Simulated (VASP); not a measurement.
A 71-atom supercell of AlN (wurtzite) holds Zr on the Al site with a neighbouring N vacancy in charge state +0. Two spin states are compared, each at its own PBE geometry: a closed shell (run without spin polarisation, 0 μB) and a total moment held at 2 μB. The HSE06 energies are single points. The numbers are results of HSE06 screened hybrid, VASP's PBE PAW potentials (set 64) (plane waves; VASP), not measurements. Numerical set-up: PREC = Normal, LREAL = Auto, ISYM = 0, EDIFF = 1E-5, 400 eV cut-off, 1×1×1 Γ-centred mesh, Gaussian smearing of 0.050 eV, potentials Al N Zr_sv.

The supercell is sampled at Γ alone, which is coarse: total energies, pressure and levels can be off, energies of defects by several tenths of an eV.

**Question.** Which of the two spin states lies lower in this cell, and by how much?

**Answer.** The state with 2 μB lies lower, by 0.06 eV. So small a difference at Γ alone doesn't settle the order for the isolated defect.

The cell is a supercell with a defect, built from AlN (wurtzite). 
